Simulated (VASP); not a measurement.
# Sr3CdO4 in VASP: single point with PBEsol

Aim: the single point of Sr3CdO4 with PBEsol.

Everything below comes from runs of VASP 6.6.1. Logs are shortened: lines on timing, memory, paths and dates and some standing lists are left out, and cuts for length are marked.

## 1. The cell of the first run

The typed cell holds 8 atoms: a = 3.579 Å, b = 3.578 Å, c = 9.923 Å, α = 90.00°, β = 90.00°, γ = 90.00°.

## 2. Single point, PBEsol

File INCAR:

```
PREC     = Accurate       # precision mode
ENCUT    = 600            # plane-wave cutoff, eV
EDIFF    = 1E-6           # SCF threshold, eV
ISMEAR   = -1             # smearing method
SIGMA    = 0.05           # smearing width, eV
LREAL    = F              # projectors in reciprocal space
LASPH    = T              # aspherical terms in the spheres
NELM     = 120            # most SCF steps
ALGO     = Normal         # electronic algorithm
ISIF     = 2              # what is computed and relaxed
LWAVE    = F              # write WAVECAR
LCHARG   = F              # write CHGCAR
GGA      = PS             # functional
NBANDS   = 43             # bands
GGA_COMPAT= F
```

File KPOINTS:

```
regular mesh
0
Gamma
  6 6 2
```

File POSCAR:

```
Sr3CdO4
1.0
    3.5785524287     -0.0000543233      0.0000469857
   -0.0000540882      3.5784869574      0.0000058921
    0.0006987510      0.0000736917      9.9232212516
Sr Cd O
3 1 4
Direct
    0.5082468200      0.5093892938      0.7656834888
    0.0082546102      0.0069797939      0.5038928024
    0.5082338677      0.5093876061      0.2421062989
    0.0082114972      0.0278461229      0.0038924548
    0.0082407515      0.0045929060      0.2429734011
    0.5083218772      0.4694600787      0.0038938149
    0.0082560317      0.0045915213      0.7648133388
    0.5082502308      0.5055099709      0.5038939949
```

Potentials or basis: VASP PAW PBE potentials, release 64 (Sr_sv, Cd, O).

Started as:

```
$ cat potpaw_PBE.64/Sr_sv/POTCAR potpaw_PBE.64/Cd/POTCAR potpaw_PBE.64/O/POTCAR > POTCAR
$ mpirun -np 1 vasp_std > vasp.out
```

OUTCAR:

```text
PREC = Accurate
   ENCUT = 600
   EDIFF = 1E-6
   ISMEAR = -1
   LREAL = F
   LASPH = T
   NELM = 120
   ISIF = 2
   GGA = PS

 ion  position               nearest neighbor table
   1  0.508  0.509  0.766-   6 2.37   7 2.52   7 2.52   7 2.54   7 2.54   8 2.60   4 3.43   4 3.43
                             4 3.50   4 3.50   2 3.62   2 3.62   2 3.63   2 3.63   3 4.73
   2  0.008  0.007  0.504-   8 2.53   8 2.53   8 2.53   8 2.53   5 2.59   7 2.59   3 3.62   1 3.62
                             3 3.62   1 3.62   3 3.63   1 3.63   1 3.63   3 3.63
   3  0.508  0.509  0.242-   6 2.37   5 2.52   5 2.52   5 2.54   5 2.54   8 2.60   4 3.43   4 3.43
                             4 3.50   4 3.50   2 3.62   2 3.62   2 3.63   2 3.63   1 4.73
   4  0.008  0.028  0.004-   7 2.37   5 2.37   6 2.39   6 2.39   6 2.68   6 2.68   3 3.43   1 3.43
                             1 3.43   3 3.43   3 3.50   1 3.50   1 3.50   3 3.50
   5  0.008  0.005  0.243-   4 2.37   3 2.52   3 2.52   3 2.54   3 2.54   2 2.59
   6  0.508  0.469  0.004-   1 2.37   3 2.37   4 2.39   4 2.39   4 2.68   4 2.68
   7  0.008  0.005  0.765-   4 2.37   1 2.52   1 2.52   1 2.54   1 2.54   2 2.59
   8  0.508  0.506  0.504-   2 2.53   2 2.53   2 2.53   2 2.53   3 2.60   1 2.60

  LATTYP: Found a simple monoclinic cell.
 ALAT       =     9.9232212765
 B/A-ratio  =     0.3606174707
 C/A-ratio  =     1.0630663083
 COS(beta)  =    -0.9407034356

  Lattice vectors:

 A1 = (   0.0006987510,   0.0000736917,   9.9232212516)
 A2 = (  -0.0000540882,   3.5784869574,   0.0000058921)
 A3 = (  -3.5792511797,  -0.0000193684,  -9.9232682373)

Analysis of symmetry for initial positions (statically):
=====================================================================
 Subroutine PRICEL returns:
 Original cell was already a primitive cell.

 Routine SETGRP: Setting up the symmetry group for a
 simple monoclinic supercell.

 Subroutine GETGRP returns: Found  1 space group operations
 (whereof  1 operations were pure point group operations)
 out of a pool of  4 trial point group operations.

The static configuration has the point symmetry C_1 .

Analysis of symmetry for dynamics (positions and initial velocities):
=====================================================================
 Subroutine PRICEL returns:
 Original cell was already a primitive cell.

 Routine SETGRP: Setting up the symmetry group for a
 simple monoclinic supercell.

 Subroutine GETGRP returns: Found  1 space group operations
 (whereof  1 operations were pure point group operations)
 out of a pool of  4 trial point group operations.

The dynamic configuration has the point symmetry C_1 .

 Subroutine INISYM returns: Found  1 space group operations
 (whereof  1 operations are pure point group operations),
 and found     1 'primitive' translations

----------------------------------------------------------------------------------------

                                     Primitive cell

  volume of cell :     127.0748

  direct lattice vectors                    reciprocal lattice vectors
     3.578552429 -0.000054323  0.000046986     0.279442602  0.000004224 -0.000019677
    -0.000054088  3.578486957  0.000005892     0.000004242  0.279447714 -0.000002076
     0.000698751  0.000073692  9.923221252    -0.000001323 -0.000000166  0.100773728

  length of vectors
     3.578552429  3.578486958  9.923221276     0.279442602  0.279447714  0.100773728

  position of ions in fractional coordinates (direct lattice)
     0.508246820  0.509389294  0.765683489
     0.008254610  0.006979794  0.503892802
     0.508233868  0.509387606  0.242106299
     0.008211497  0.027846123  0.003892455
     0.008240751  0.004592906  0.242973401
     0.508321877  0.469460079  0.003893815
     0.008256032  0.004591521  0.764813339
     0.508250231  0.505509971  0.503893995

  ion indices of the primitive-cell ions
   primitive index   ion index
                 1           1
                 2           2
                 3           3
                 4           4
                 5           5
                 6           6
                 7           7
                 8           8

----------------------------------------------------------------------------------------

 KPOINTS: regular mesh

Automatic generation of k-mesh.
 Grid dimensions read from file:
 generate k-points for:    6    6    2

 Generating k-lattice:

  Cartesian coordinates                     Fractional coordinates (reciprocal lattice)
     0.046573767  0.000000704 -0.000003280     0.166666667  0.000000000 -0.000000000
     0.000000707  0.046574619 -0.000000346    -0.000000000  0.166666667  0.000000000
    -0.000000662 -0.000000083  0.050386864     0.000000000  0.000000000  0.500000000

  Length of vectors
     0.046573767  0.046574619  0.050386864

  Shift w.r.t. Gamma in fractional coordinates (k-lattice)
     0.000000000  0.000000000  0.000000000

 Subroutine IBZKPT returns following result:
 ===========================================

 Found     40 irreducible k-points:

 Following reciprocal coordinates:
            Coordinates               Weight
  0.000000  0.000000  0.000000      1.000000
  0.166667  0.000000 -0.000000      2.000000
  0.000000  0.166667  0.000000      2.000000
  0.333333 -0.000000 -0.000000      2.000000
  0.000000  0.333333  0.000000      2.000000
  0.500000 -0.000000  0.000000      1.000000
[... 16 lines left out ...]
  0.000000  0.166667  0.500000      2.000000
  0.333333 -0.000000  0.500000      2.000000
 [... further k-points ...]
   k-points           NKPTS =     40   k-points in BZ     NKDIM =     40   number of bands    NBANDS=     43
   number of dos      NEDOS =    301   number of ions     NIONS =      8
   total plane-waves  NPLWV =  72000
   dimension x,y,z NGX =    30 NGY =   30 NGZ =   80
   dimension x,y,z NGXF=    60 NGYF=   60 NGZF=  160
   ions per type =               3   1   4
   NGX,Y,Z   is equivalent  to a cutoff of  13.94, 13.94, 13.40 a.u.
   NGXF,Y,Z  is equivalent  to a cutoff of  27.87, 27.87, 26.81 a.u.
 SYSTEM =  unknown system
   PREC   = accura    normal or accurate (medium, high low for compatibility)
   ISTART =      0    job   : 0-new  1-cont  2-samecut
   ICHARG =      2    charge: 1-file 2-atom 10-const
   ISPIN  =      1    spin polarized calculation?
   LNONCOLLINEAR =      F non collinear calculations
   LSORBIT =      F    spin-orbit coupling
   LASPH  =      T    aspherical Exc in radial PAW
   ENCUT  =  600.0 eV  44.10 Ry    6.64 a.u.   7.15  7.15 19.82*2*pi/ulx,y,z
   NELM   =    120;   NELMIN=  2; NELMDL= -5     # of ELM steps
   EDIFF  = 0.1E-05   stopping-criterion for ELM
   LREAL  =      F    real-space projection
   EDIFFG = 0.1E-04   stopping-criterion for IOM
   NSW    =      0    number of steps for IOM
   IBRION =     -1    ionic relax: 0-MD 1-quasi-New 2-CG
   NFREE  =      0    steps in history (QN), initial steepest desc. (CG)
   ISIF   =      2    stress and relaxation
   ISYM   =      2    0-nonsym 1-usesym 2-fastsym
   POTIM  = 0.5000    time-step for ionic-motion
   TEBEG  =    0.0;   TEEND  =   0.0 temperature during run
   PSTRESS=    0.0 pullay stress
   NELECT =      66.0000    total number of electrons
   NUPDOWN=      -1.0000    fix difference up-down
   EMIN   =  10.00;   EMAX   =-10.00  energy-range for DOS
   EFERMI =   0.00;   METHOD = LEGACY
   ISMEAR =    -1;   SIGMA  =   0.05  broadening in eV -4-tet -1-fermi 0-gaus
   EFERMI_NEDOS =   21; number of points for ismear=-14 and -15
   IALGO  =     38    algorithm
   IMIX   =      4    mixing-type and parameters
     AMIX     =   0.40;   BMIX     =  1.00
     AMIX_MAG =   1.60;   BMIX_MAG =  1.00
  volume/ion in A,a.u.               =      15.88       107.19
  Fermi-wavevector in a.u.,A,eV,Ry     =   1.315941  2.486767 23.561207  1.731700
  Thomas-Fermi vector in A             =   2.446088
   LORBIT       =      0    0 simple, 1 ext, 2 COOP (PROOUT), +10 PAW based schemes
   GGA     = PS    functional components
   LHFCALC =     F    Hartree Fock is set to
   AEXX    =    0.0000 exact exchange contribution
   IVDW    =     0    specifies the selected vdW correction
   LEPSILON=     F    determine dielectric tensor
   LRPA    =     F    only Hartree local field effects (RPA)
 non-spin polarized calculation
  energy-cutoff  :      600.00
  volume of cell :      127.07
 maximum number of plane-waves:      4276
 NGX is ok and might be reduce to    30
   NGX = 15   NGY = 15   NGZ = 39

 number of electron      65.9999996 magnetization

 Free energy of the ion-electron system (eV)
  ---------------------------------------------------
  ext. energy  EPLUGINS =         0.00000000
  ---------------------------------------------------
  free energy    TOTEN  =       -46.30180651 eV

  energy without entropy =      -46.30180649  energy(sigma->0) =      -46.30180650

 E-fermi :   2.3973     XC(G=0): -10.6590

 val. band max:        1.5202139215   @ k =   0.1667  -0.3333   0.5000
 cond. band min:       3.1420294894   @ k =   0.0000   0.0000   0.0000
 fundamental gap:      1.6218155679
 Fermi energy:         2.3973264877

 k-point     1 :       0.0000    0.0000    0.0000
  band No.  band energies     occupation
      1     -30.7392      2.00000
      2     -30.3594      2.00000
      3     -30.3508      2.00000
      4     -14.8879      2.00000
      5     -14.2500      2.00000
      6     -13.8901      2.00000
[... 35 lines left out ...]
     42       9.5944      0.00000
     43      10.2046      0.00000

 k-point     2 :       0.1667    0.0000   -0.0000
  band No.  band energies     occupation
      1     -30.7214      2.00000
      2     -30.3439      2.00000
      3     -30.3384      2.00000
      4     -14.8789      2.00000
      5     -14.4985      2.00000
      6     -14.2421      2.00000
[... 1004 lines left out ...]
 k-point    24 :       0.3333   -0.0000    0.5000
  band No.  band energies     occupation
      1     -30.6853      2.00000
      2     -30.3162      2.00000
      3     -30.3102      2.00000
      4     -14.9621      2.00000
      5     -14.8081      2.00000
      6     -14.7104      2.00000
[... 35 lines left out ...]
     42       9.3792      0.00000
     43      10.0707      0.00000

 [... further k-points ...]

------------------------ aborting loop because EDIFF is reached ----------------------------------------

  FORCE on cell =-STRESS in cart. coord.  units (eV):
  Direction    XX          YY          ZZ          XY          YZ          ZX
  --------------------------------------------------------------------------------------
  -------------------------------------------------------------------------------------
  Total        0.5244888      0.5017691      0.6524279      0.0003631     -0.0003817     -0.0034797
  in kB        6.6128293      6.3263754      8.2259035      0.0045785     -0.0048131     -0.0438723
  external PRESSURE =       7.0550360 kB  Pullay stress =       0.0000000 kB

 VOLUME and BASIS-vectors are now :
 -----------------------------------------------------------------------------
  energy-cutoff  :      600.00
  volume of cell :      127.07
      direct lattice vectors                 reciprocal lattice vectors
     3.578552429 -0.000054323  0.000046986     0.279442602  0.000004224 -0.000019677
    -0.000054088  3.578486957  0.000005892     0.000004242  0.279447714 -0.000002076
     0.000698751  0.000073692  9.923221252    -0.000001323 -0.000000166  0.100773728

 POSITION                                       TOTAL-FORCE (eV/Angst)
 -----------------------------------------------------------------------------------
      1.81930      1.82287      7.59807        -0.000092      0.001806     -0.041059
      0.02989      0.02501      5.00024        -0.000138     -0.000790      0.000117
      1.81888      1.82283      2.40250         0.000122      0.001848      0.040683
      0.02939      0.09965      0.03863         0.000226     -0.035256      0.000426
      0.02966      0.01645      2.41108         0.000005      0.000292      0.024344
      1.81903      1.67993      0.03867        -0.000293      0.031943     -0.000096
      0.03008      0.01649      7.58941         0.000111      0.000303     -0.024315
      1.81912      1.80897      5.00028         0.000059     -0.000146     -0.000099
 -----------------------------------------------------------------------------------
    total drift:                               -0.000008      0.000192      0.000327

  FREE ENERGIE OF THE ION-ELECTRON SYSTEM (eV)
  ---------------------------------------------------
  free  energy   TOTEN  =       -46.3018065095 eV

  energy  without entropy=      -46.3018064926  energy(sigma->0) =      -46.30180650
```

Wall time 11 min (1 thread of Intel Xeon 8259CL, shared host); peak memory 0.41 GiB.

What came out:

- Free energy: -46.3018 eV
- Pressure: 0.7 GPa
- Largest force: 0.041 eV/Å
- Band gap on the k mesh: 1.62 eV (least direct gap 1.71 eV)

Forces on the atoms (eV/Å):
```
Sr   0.000  0.002 -0.041
Sr   0.000 -0.001  0.000
Sr   0.000  0.002  0.041
Cd   0.000 -0.035  0.000
O    0.000  0.000  0.024
O    0.000  0.032  0.000
O    0.000  0.000 -0.024
O    0.000  0.000  0.000
```

Stress tensor (GPa, compression positive):
```
0.66 0.00 0.00
0.00 0.63 0.00
0.00 0.00 0.82
```

Levels at points of the mesh, in eV from the valence-band top:
```
           k point  band 29  band 30  band 31  band 32  band 33  band 34  band 35  band 36  band 37  band 38
(0.00, 0.00, 0.00)    -0.24    -0.23    -0.11    -0.09    -0.09     1.62     3.45     4.39     5.29     5.39
(0.50, 0.00, 0.00)    -1.29    -1.22    -0.38    -0.20    -0.14     5.11     5.24     6.08     6.31     6.69
(0.00, 0.50, 0.00)    -1.29    -1.22    -0.37    -0.19    -0.07     4.96     5.28     6.11     6.31     6.69
(0.50, 0.50, 0.00)    -0.43    -0.43    -0.21    -0.20    -0.07     3.82     3.83     3.84     5.98     6.01
(0.00, 0.00, 0.50)    -0.28    -0.20    -0.20    -0.10    -0.10     2.19     3.45     4.36     4.57     5.44
(0.50, 0.00, 0.50)    -1.22    -0.98    -0.76    -0.13    -0.03     5.07     5.44     6.27     6.31     6.76
(0.00, 0.50, 0.50)    -1.22    -0.97    -0.75    -0.08    -0.02     4.93     5.47     6.30     6.31     6.76
(0.50, 0.50, 0.50)    -0.45    -0.45    -0.45    -0.22    -0.21     3.89     3.98     4.21     5.78     5.80
```

Caveat: the PAW data sets were made with another functional, which shifts forces and pressure a little. A k mesh can miss the band edges.
